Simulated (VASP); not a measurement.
Calculation: PBE GGA, VASP's PBE PAW potentials (set 64) (plane waves; VASP).

The input files of a VASP run:

**KPOINTS**
```
K-points
0
G
7 7 7
```

**POSCAR**
```
Ag2O
1.0
  4.7127768547   0.0000000000   0.0000000000
  0.0000000000   4.7127768547   0.0000000000
  0.0000000000   0.0000000000   4.7127768547
Ag O
4 2
Cart
  3.5345826410   1.1781942137   3.5345826410
  1.1781942137   3.5345826410   3.5345826410
  3.5345826410   3.5345826410   1.1781942137
  1.1781942137   1.1781942137   1.1781942137
  0.0000000000   0.0000000000   0.0000000000
  2.3563884274   2.3563884274   2.3563884274
```

**INCAR**
```
# general
SYSTEM  = Ag2O
PREC    = Accurate
ENCUT   = 620
LREAL   = .FALSE.   # projection in real space or not
LASPH   = .TRUE.   # aspherical one-centre terms

# electronic loop
EDIFF   = 1E-6
NELM    = 100   # most electronic steps
ALGO    = Normal
LMAXMIX = 4   # l cut-off of mixed one-centre charges

# smearing
ISMEAR  = 1
SIGMA   = 0.1

# functional
GGA     = PE   # PBE

# ions
IBRION  = 2
NSW     = 40
ISIF    = 3
EDIFFG  = -0.02
PSTRESS = 50   # kbar

# output
LWAVE   = .FALSE.
LCHARG  = .FALSE.
```

POTCAR, in this order: Ag O (PBE.64 set). Program: vasp_std.

What will the output report for the number of irreducible k-points (NKPTS), largest plane-wave count, number of space-group operations, FFT grid (NGX, NGY, NGZ)?

```yaml
number of irreducible k-points (NKPTS): 20
largest_plane_wave_count: 3743
number_of_space_group_operations: 48
FFT grid (NGX, NGY, NGZ): 40 × 40 × 40
```

The compound is Ag2O in the cuprite structure. It was relaxed first under an external pressure of 5 GPa.
